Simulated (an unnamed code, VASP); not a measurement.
## IrS: VASP beside the unnamed code

```
Ir S
1.0
     0.00000    2.67211    2.67211
     2.67211    0.00000    2.67211
     2.67211    2.67211    0.00000
Ir S
1 1
Cartesian
  0.0000 0.0000 0.0000
  2.6721 2.6721 2.6721
```

The cell was built by a generator and needn't be a form met in nature.

Alike in both runs: task single point; functional HSE(alpha, omega); k mesh 5 × 5 × 5; occupations fermi-dirac, width 0.05 eV; no spin polarisation.

|  | VASP | unnamed code |
| --- | --- | --- |
| version | VASP 6.6.1 | unnamed code |
| potentials or method | VASP PAW PBE potentials, release 64 (Ir, S) | unnamed-code PAW |
| plane-wave cutoff (eV) | 520 | 420 |
| valence electrons in the cell | 15 | 23 |

```csv
,VASP,unnamed code,unnamed code less VASP
gap on the k mesh at the Fermi level (eV),none,none,-
pressure (GPa),-27.2,-27.4,-0.21
```

A gap of «none» marks a metal or a gap that the smearing closes. The two sets of potentials don't hold the same shells in valence.

Caveats: the k mesh is coarse (spacing up to 0.41 Å⁻¹), so the values aren't converged, least of all with exact exchange; the PAW data sets were made with another functional, which shifts forces and pressure a little (VASP); the PAW data sets come from PBE, with cores solved anew for the run's functional, which leaves a small shift of forces and pressure (unnamed code); the thresholds are loose for stress (unnamed code). The runs have no spin-orbit coupling, so splittings on Ir are missing.

Cost of the runs:

|  | VASP | unnamed code |
| --- | --- | --- |
| wall time | not given | 6.5 s |
| run on | 1 core | 2 threads |
| processor | Intel Xeon Platinum 8259CL (Skylake/Cascade Lake) | AMD EPYC 7R13 (Zen 3) |
| GPUs | none | 1 NVIDIA H100 GPU |
| launch command | `mpirun -np 1 vasp_std > vasp.out` | not recorded |

Each run was timed once on a shared host, so it is rough. A run may also have computed things that aren't shown. The unnamed code was a development build.
